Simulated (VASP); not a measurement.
Output of a VASP run:

### OSZICAR
```
       N       E                     dE             d eps       ncg     rms          rms(c)
DAV:   1     0.117789294556E+03    0.11779E+03   -0.78947E+03    96   0.118E+03
DAV:   2    -0.176293156312E+02   -0.13542E+03   -0.12628E+03   116   0.406E+02
DAV:   3    -0.238732361992E+02   -0.62439E+01   -0.61216E+01   156   0.813E+01
DAV:   4    -0.241122958831E+02   -0.23906E+00   -0.23890E+00   136   0.147E+01
DAV:   5    -0.241242689794E+02   -0.11973E-01   -0.11972E-01   156   0.202E+00    0.133E+01
DAV:   6    -0.200784031170E+02    0.40459E+01   -0.17875E+01   120   0.366E+01    0.369E+00
DAV:   7    -0.200754408435E+02    0.29623E-02   -0.80664E-01   120   0.843E+00    0.221E+00
DAV:   8    -0.200752312713E+02    0.20957E-03   -0.12440E-01   132   0.290E+00    0.461E-01
DAV:   9    -0.200746080561E+02    0.62322E-03   -0.17296E-02   128   0.967E-01    0.276E-01
DAV:  10    -0.200744538587E+02    0.15420E-03   -0.31770E-03   124   0.678E-01    0.276E-02
DAV:  11    -0.200744483110E+02    0.55478E-05   -0.12866E-04   144   0.135E-01    0.206E-02
DAV:  12    -0.200744443880E+02    0.39229E-05   -0.10217E-05   128   0.343E-02    0.715E-03
DAV:  13    -0.200744443247E+02    0.63290E-07   -0.25015E-06   108   0.121E-02
   1 F= -.20074444E+02 E0= -.20060764E+02  d E =-.273609E-01
```

OUTCAR:
```
------------------------ aborting loop because EDIFF is reached ----------------------------------------
  FORCE on cell =-STRESS in cart. coord.  units (eV):
  Direction    XX          YY          ZZ          XY          YZ          ZX
  --------------------------------------------------------------------------------------
  Total        0.7646629      0.7646629      0.7646629      0.0000000     -0.0000000      0.0000000
  in kB       54.8678587     54.8678587     54.8678587      0.0000000     -0.0000000      0.0000000
  external PRESSURE =      54.8678587 kB  Pullay stress =       0.0000000 kB
  volume of cell :       22.33
      direct lattice vectors                 reciprocal lattice vectors
     0.000000000  2.235000000  2.235000000    -0.223713647  0.223713647  0.223713647
     2.235000000  0.000000000  2.235000000     0.223713647 -0.223713647  0.223713647
     2.235000000  2.235000000  0.000000000     0.223713647  0.223713647 -0.223713647
  FREE ENERGIE OF THE ION-ELECTRON SYSTEM (eV)
  ---------------------------------------------------
  free  energy   TOTEN  =       -20.0744443247 eV

  energy  without entropy=      -20.0470834484  energy(sigma->0) =      -20.06076389
```
(Selected blocks of OUTCAR.)

POSCAR:
```
NbC
1
    0.0000000000     2.2350000000     2.2350000000
    2.2350000000     0.0000000000     2.2350000000
    2.2350000000     2.2350000000     0.0000000000
Nb C
1 1
Direct
  0.0000000000   0.0000000000   0.0000000000
  0.5000000000   0.5000000000   0.5000000000
```

Question: Write an INCAR and KPOINTS that could have produced this output.

Answer: One answer among several that fit: the input of the run itself, PBE GGA, plane waves, VASP's PBE PAW potentials (set 64).

**KPOINTS**
```
Automatic mesh
0
Gamma
3 3 3
0 0 0
```

### INCAR
```
EDIFF = 1E-6
LREAL = .False.   ! projection in real space or not
LMAXMIX = 4   ! l cut-off of mixed one-centre charges
ALGO = Normal   ! blocked Davidson
ISMEAR = -1   ! Fermi-Dirac
SYSTEM = NbC
GGA = PE   ! PBE
NELM = 100   ! most electronic steps
LASPH = .True.   ! aspherical one-centre terms
SIGMA = 0.05   ! width (eV)
LCHARG = .False.
ENCUT = 400
PREC = Accurate
LWAVE = .False.
ISIF = 2   ! forces and stress, cell fixed
```

POTCAR, in this order: Nb_sv C (PBE.64 set). Program: vasp_std.

At this cut-off the stress carries a Pulay error, which pulls relaxed volumes low.

The structure is a typed NbC crystal (Fm-3m). The cell was not relaxed at this level. The k-mesh is coarse (spacing up to 0.81 per Å, 2π included), so the numbers may not be converged in it. The run is one of a series of settings (KPOINTS 3×3×3 Γ-centred mesh against the base run), some of them coarse on purpose. The electron count is odd and the run is not spin-polarised, which forces a metal. VASP warned that the highest band is occupied, so more bands are needed.
